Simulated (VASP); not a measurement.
Calculation: modified Becke-Johnson potential (mBJ), VASP's PBE PAW potentials (set 64) (plane waves; VASP 6.6.1).

A VASP calculation is set up with these files.

**KPOINTS**
```
Automatic mesh
0
Gamma
4 4 4
0 0 0
```

**POSCAR**
```
K2S
1
    0.0000000000     3.7284935726     3.7284935726
    3.7284935726     0.0000000000     3.7284935726
    3.7284935726     3.7284935726     0.0000000000
K S
2 1
Direct
  0.2500000000   0.2500000000   0.2500000000
  0.7500000000   0.7500000000   0.7500000000
  1.0000000000   1.0000000000   0.0000000000
```

INCAR:
```
SYSTEM  =  K2S
PREC  =  Accurate; ENCUT  =  520; LREAL  =  .FALSE.
LASPH  =  .TRUE.
EDIFF  =  1E-6; NELM  =  200; ALGO  =  Normal
LMIXTAU  =  .TRUE.
ISMEAR  =  0; SIGMA  =  0.05
METAGGA  =  MBJ
ISIF  =  0
LWAVE  =  .FALSE.; LCHARG  =  .FALSE.
```

**KPOINTS_OPT**
```
k-points along high-symmetry lines
11
Line-mode
Reciprocal
  0.000000   0.000000   0.000000 ! GAMMA
  0.500000   0.000000   0.500000 ! X

  0.500000   0.000000   0.500000 ! X
  0.625000   0.250000   0.625000 ! U

  0.375000   0.375000   0.750000 ! K
  0.000000   0.000000   0.000000 ! GAMMA

  0.000000   0.000000   0.000000 ! GAMMA
  0.500000   0.500000   0.500000 ! L

  0.500000   0.500000   0.500000 ! L
  0.500000   0.250000   0.750000 ! W

  0.500000   0.250000   0.750000 ! W
  0.500000   0.000000   0.500000 ! X
```

POTCAR, in this order: K_sv S (PBE.64 set). Program: vasp_std. Read from the step before: WAVECAR.

Output of the run:

### OSZICAR
```
       N       E                     dE             d eps       ncg     rms          rms(c)
DAV:   1     0.122026355713E+03    0.12203E+03   -0.22667E+00   320   0.181E+01    0.635E+00
DAV:   2     0.121455571002E+03   -0.57078E+00   -0.59214E+00   256   0.224E+01    0.183E+01
DAV:   3     0.120840964483E+03   -0.61461E+00   -0.37638E-01   256   0.340E+00    0.219E+01
DAV:   4     0.121260749077E+03    0.41978E+00   -0.29243E-01   328   0.333E+00    0.154E+01
DAV:   5     0.123230423262E+03    0.19697E+01   -0.11611E+00   256   0.539E+00    0.724E+00
DAV:   6     0.123342552507E+03    0.11213E+00   -0.81555E-02   304   0.277E+00    0.922E+00
DAV:   7     0.123310882726E+03   -0.31670E-01   -0.49452E-02   256   0.128E+00    0.996E+00
DAV:   8     0.124211429137E+03    0.90055E+00   -0.10442E+00   256   0.424E+00    0.119E+00
DAV:   9     0.125164847099E+03    0.95342E+00   -0.35176E-01   256   0.475E+00    0.652E+00
DAV:  10     0.125501524426E+03    0.33668E+00   -0.13196E-01   256   0.406E+00    0.503E+00
DAV:  11     0.125513538966E+03    0.12015E-01   -0.11028E-02   472   0.696E-01    0.445E+00
DAV:  12     0.125437023247E+03   -0.76516E-01   -0.58846E-03   256   0.412E-01    0.344E+00
DAV:  13     0.125360137055E+03   -0.76886E-01   -0.17739E-02   304   0.926E-01    0.208E+00
DAV:  14     0.125138758105E+03   -0.22138E+00   -0.49713E-03   280   0.720E-01    0.346E-01
DAV:  15     0.125138306909E+03   -0.45120E-03   -0.86747E-03   256   0.836E-01    0.119E+00
DAV:  16     0.125104865016E+03   -0.33442E-01   -0.31828E-04   312   0.113E-01    0.778E-01
DAV:  17     0.125088142962E+03   -0.16722E-01   -0.32246E-04   256   0.139E-01    0.734E-01
DAV:  18     0.125053315258E+03   -0.34828E-01   -0.85472E-05   360   0.572E-02    0.369E-01
DAV:  19     0.125037352632E+03   -0.15963E-01   -0.66100E-05   288   0.515E-02    0.179E-01
DAV:  20     0.125049994439E+03    0.12642E-01   -0.64148E-05   272   0.740E-02    0.224E-01
DAV:  21     0.125041382015E+03   -0.86124E-02   -0.35050E-04   256   0.152E-01    0.413E-02
DAV:  22     0.125044813609E+03    0.34316E-02   -0.19679E-04   280   0.110E-01    0.157E-01
DAV:  23     0.125055102076E+03    0.10288E-01   -0.24675E-04   352   0.146E-01    0.215E-01
DAV:  24     0.125063118967E+03    0.80169E-02   -0.19006E-04   320   0.135E-01    0.278E-01
DAV:  25     0.125062956651E+03   -0.16232E-03   -0.14620E-05   344   0.337E-02    0.310E-01
DAV:  26     0.125063277042E+03    0.32039E-03   -0.64066E-07   240   0.579E-03    0.305E-01
DAV:  27     0.125067129401E+03    0.38524E-02   -0.19054E-06   200   0.107E-02    0.280E-01
DAV:  28     0.125074423307E+03    0.72939E-02   -0.92750E-06   296   0.283E-02    0.237E-01
DAV:  29     0.125083194865E+03    0.87716E-02   -0.94772E-06   352   0.308E-02    0.186E-01
DAV:  30     0.125088839321E+03    0.56445E-02   -0.20988E-05   304   0.445E-02    0.179E-01
DAV:  31     0.125085654043E+03   -0.31853E-02   -0.28389E-06   288   0.134E-02    0.223E-01
DAV:  32     0.125085469677E+03   -0.18437E-03   -0.11004E-06   192   0.105E-02    0.216E-01
DAV:  33     0.125084134921E+03   -0.13348E-02   -0.25032E-07   192   0.408E-03    0.225E-01
DAV:  34     0.125084369912E+03    0.23499E-03   -0.19933E-07   128   0.409E-03    0.220E-01
DAV:  35     0.125082784745E+03   -0.15852E-02   -0.19254E-07   192   0.314E-03    0.232E-01
DAV:  36     0.125082627858E+03   -0.15689E-03   -0.44823E-08   128   0.207E-03    0.233E-01
DAV:  37     0.125082417344E+03   -0.21051E-03   -0.27858E-08   128   0.139E-03    0.236E-01
DAV:  38     0.125082385845E+03   -0.31499E-04   -0.15779E-08   128   0.104E-03    0.237E-01
DAV:  39     0.125082077484E+03   -0.30836E-03   -0.11854E-08   128   0.110E-03    0.239E-01
DAV:  40     0.125086572879E+03    0.44954E-02   -0.77989E-07   192   0.587E-03    0.196E-01
DAV:  41     0.125090953833E+03    0.43810E-02   -0.11578E-06   216   0.114E-02    0.165E-01
DAV:  42     0.125095424920E+03    0.44711E-02   -0.15032E-06   232   0.133E-02    0.134E-01
DAV:  43     0.125100566641E+03    0.51417E-02   -0.26026E-06   264   0.172E-02    0.101E-01
DAV:  44     0.125105515531E+03    0.49489E-02   -0.39974E-06   296   0.202E-02    0.742E-02
DAV:  45     0.125109233523E+03    0.37180E-02   -0.32636E-06   280   0.198E-02    0.574E-02
DAV:  46     0.125112626117E+03    0.33926E-02   -0.20758E-06   200   0.146E-02    0.391E-02
DAV:  47     0.125114348411E+03    0.17223E-02   -0.14754E-06   288   0.118E-02    0.353E-02
DAV:  48     0.125117405292E+03    0.30569E-02   -0.15415E-06   192   0.133E-02    0.190E-02
DAV:  49     0.125119294653E+03    0.18894E-02   -0.71349E-07   248   0.848E-03    0.937E-03
DAV:  50     0.125120029092E+03    0.73444E-03   -0.38138E-07   128   0.612E-03    0.865E-03
DAV:  51     0.125120652376E+03    0.62328E-03   -0.63020E-08   128   0.258E-03    0.513E-03
DAV:  52     0.125121443106E+03    0.79073E-03   -0.47523E-08   136   0.228E-03    0.671E-04
DAV:  53     0.125121100607E+03   -0.34250E-03   -0.10236E-07   128   0.279E-03    0.623E-03
DAV:  54     0.125121469335E+03    0.36873E-03   -0.24443E-08   128   0.141E-03    0.195E-03
DAV:  55     0.125121362687E+03   -0.10665E-03   -0.11555E-08   128   0.103E-03    0.370E-03
DAV:  56     0.125121461490E+03    0.98802E-04   -0.40407E-09   128   0.608E-04    0.227E-03
DAV:  57     0.125121532598E+03    0.71109E-04   -0.23894E-09   128   0.538E-04    0.187E-03
DAV:  58     0.125121853591E+03    0.32099E-03   -0.45030E-09   128   0.690E-04    0.109E-03
DAV:  59     0.125121839736E+03   -0.13856E-04   -0.10950E-08   128   0.102E-03    0.167E-04
DAV:  60     0.125121922803E+03    0.83068E-04   -0.12735E-09   128   0.335E-04    0.508E-04
DAV:  61     0.125121947373E+03    0.24569E-04   -0.11252E-09   128   0.357E-04    0.409E-04
DAV:  62     0.125121892418E+03   -0.54955E-04   -0.34057E-10   128   0.135E-04    0.184E-04
DAV:  63     0.125121916960E+03    0.24542E-04   -0.28848E-10   128   0.148E-04    0.267E-04
DAV:  64     0.125121914361E+03   -0.25988E-05   -0.91739E-11   128   0.103E-04    0.220E-04
DAV:  65     0.125121935633E+03    0.21272E-04   -0.27893E-11   128   0.550E-05    0.398E-04
DAV:  66     0.125121929554E+03   -0.60792E-05   -0.50503E-11   128   0.612E-05    0.277E-04
DAV:  67     0.125121901754E+03   -0.27801E-04   -0.26529E-11   128   0.592E-05    0.112E-05
DAV:  68     0.125121900314E+03   -0.14396E-05   -0.42760E-11   128   0.742E-05    0.756E-05
DAV:  69     0.125121892809E+03   -0.75050E-05    0.28892E-13   128   0.282E-05    0.113E-05
DAV:  70     0.125121887443E+03   -0.53662E-05   -0.98732E-14   128   0.299E-05    0.138E-05
DAV:  71     0.125121890211E+03    0.27679E-05   -0.13644E-11   128   0.172E-05    0.276E-05
DAV:  72     0.125121888086E+03   -0.21244E-05    0.87486E-12   128   0.901E-06    0.318E-06
DAV:  73     0.125121889308E+03    0.12217E-05    0.90850E-12   128   0.730E-06    0.170E-05
DAV:  74     0.125121888240E+03   -0.10681E-05    0.12484E-11   128   0.486E-06    0.365E-06
DAV:  75     0.125121888406E+03    0.16643E-06    0.13652E-11   128   0.462E-06
   1 F= 0.12512189E+03 E0= 0.12512189E+03  d E =-.112085E-16
       N       E                     dE             ncg
       N       E                     dE             ncg
       N       E                     dE             ncg
       N       E                     dE             ncg
       N       E                     dE             ncg
       N       E                     dE             ncg
       N       E                     dE             ncg
       N       E                     dE             ncg
       N       E                     dE             ncg
```

**OUTCAR**
```
------------------------ aborting loop because EDIFF is reached ----------------------------------------
  volume of cell :      103.66
      direct lattice vectors                 reciprocal lattice vectors
     0.000000000  3.728493573  3.728493573    -0.134102417  0.134102417  0.134102417
     3.728493573  0.000000000  3.728493573     0.134102417 -0.134102417  0.134102417
     3.728493573  3.728493573  0.000000000     0.134102417  0.134102417 -0.134102417
  FREE ENERGIE OF THE ION-ELECTRON SYSTEM (eV)
  ---------------------------------------------------
  free  energy   TOTEN  =       125.1218884063 eV

  energy  without entropy=      125.1218884063  energy(sigma->0) =      125.12188841

     CMBJ =    1.0000

     CMBJA=   -0.0120

     CMBJB=    1.0230

     CMBJE=    0.5000

    CMBJ =    1.3506
```
(Selected blocks of OUTCAR.)

File OUTCAR:
```
 val. band max:        0.2687625716   @ k =   0.5000   0.5000   0.0000

 cond. band min:       5.1536669904   @ k =   0.0000   0.0000   0.0000


 Fermi energy:         0.5578708786

 k-point     1 :       0.0000    0.0000    0.0000
  band No.  band energies     occupation
      1     -30.2274      2.00000
      2     -30.1736      2.00000
      3     -13.2577      2.00000
      4     -13.2577      2.00000
      5     -13.2577      2.00000
      6     -13.1026      2.00000
      7     -13.1026      2.00000
      8     -13.1025      2.00000
      9      -9.3763      2.00000
     10       0.1381      2.00000
     11       0.1381      2.00000
     12       0.1382      2.00000
     13       5.1537      0.00000
     14       7.0154      0.00000
     15       7.0154      0.00000
     16       9.1001      0.00000

 k-point     2 :       0.2500    0.0000    0.0000
  band No.  band energies     occupation
      1     -30.2192      2.00000
      2     -30.1812      2.00000
      3     -13.2487      2.00000
      4     -13.2373      2.00000
      5     -13.2373      2.00000
      6     -13.1497      2.00000
      7     -13.1274      2.00000
      8     -13.1273      2.00000
      9      -9.3140      2.00000
     10       0.0216      2.00000
     11       0.1769      2.00000
     12       0.1769      2.00000
     13       5.9987      0.00000
     14       7.2429      0.00000
     15       7.2429      0.00000
     16       8.3687      0.00000

 k-point     3 :       0.5000    0.0000    0.0000
  band No.  band energies     occupation
      1     -30.2000      2.00000
      2     -30.1999      2.00000
      3     -13.2427      2.00000
      4     -13.1919      2.00000
      5     -13.1888      2.00000
      6     -13.1888      2.00000
      7     -13.1801      2.00000
      8     -13.1801      2.00000
      9      -9.2540      2.00000
     10      -0.0579      2.00000
     11       0.2163      2.00000
     12       0.2163      2.00000
     13       7.2901      0.00000
...
```

mBJ is a potential without an energy functional, so only the levels count.

The compound is K2S in the antifluorite structure. It was relaxed first. The cell's shape comes from a PBE relaxation.
